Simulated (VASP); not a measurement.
All values below come from PBE GGA, VASP's PBE PAW potentials (set 64) (plane waves; VASP).

The input files of a VASP run:

POSCAR:
```
Na2S
1.0
  0.0000000000   3.3321300000   3.3321300000
  3.3321300000   0.0000000000   3.3321300000
  3.3321300000   3.3321300000   0.0000000000
Na S
2 1
Cart
  1.6660650000   1.6660650000   1.6660650000
  4.9981950000   4.9981950000   4.9981950000
  0.0000000000   0.0000000000   0.0000000000
```

**INCAR**
```
SYSTEM = Na2S
PREC = Accurate
ENCUT = 300
EDIFF = 1E-6
NELM = 100
ALGO = Normal
LREAL = .FALSE.
LASPH = .TRUE.
ISMEAR = -1
SIGMA = 0.02
GGA = PE
LWAVE = .FALSE.
LCHARG = .FALSE.
ISIF = 3
IBRION = 2
NSW = 50
EDIFFG = -0.01
```

File KPOINTS:
```
kpoints
0
G
  6 6 6
```

POTCAR, in this order: Na_pv S (PBE.64 set). Program: vasp_std.

At this cut-off the stress carries a Pulay error, which pulls relaxed volumes low. Energy and stress use the plane-wave basis of the starting cell.

Problem. What does the run give for the energy per atom (σ→0), volume per atom, band gap (on the k-mesh)?

Solution. 
- energy per atom (σ→0) = -3.326 eV/atom
- band gap (on the k-mesh) = 2.45 eV
- volume per atom = 23.58 Å³/atom

File OSZICAR:
```
...
       N       E                     dE             d eps       ncg     rms          rms(c)
DAV:   1    -0.998101116327E+01   -0.37393E-02   -0.89291E-02   544   0.511E+00    0.406E-01
DAV:   2    -0.997824288500E+01    0.27683E-02   -0.45362E-03   544   0.798E-01    0.184E-01
DAV:   3    -0.997763413763E+01    0.60875E-03   -0.10756E-03   520   0.464E-01    0.796E-02
DAV:   4    -0.997756197350E+01    0.72164E-04   -0.36778E-05   498   0.478E-02    0.331E-02
DAV:   5    -0.997754919743E+01    0.12776E-04   -0.19087E-06   420   0.137E-02    0.119E-02
DAV:   6    -0.997754868105E+01    0.51638E-06   -0.24488E-07   224   0.906E-03
   4 F= -.99775487E+01 E0= -.99775487E+01  d E =-.123052E-01
```

The structure is a typed Na2S crystal (Fm-3m). This run relaxes it. Symmetry was kept, so distortions that lower it aren't found. The run is one of a series of settings (EDIFFG = -0.01, IBRION = 2, ISIF = 3, NSW = 50 against the base run), some of them coarse on purpose.
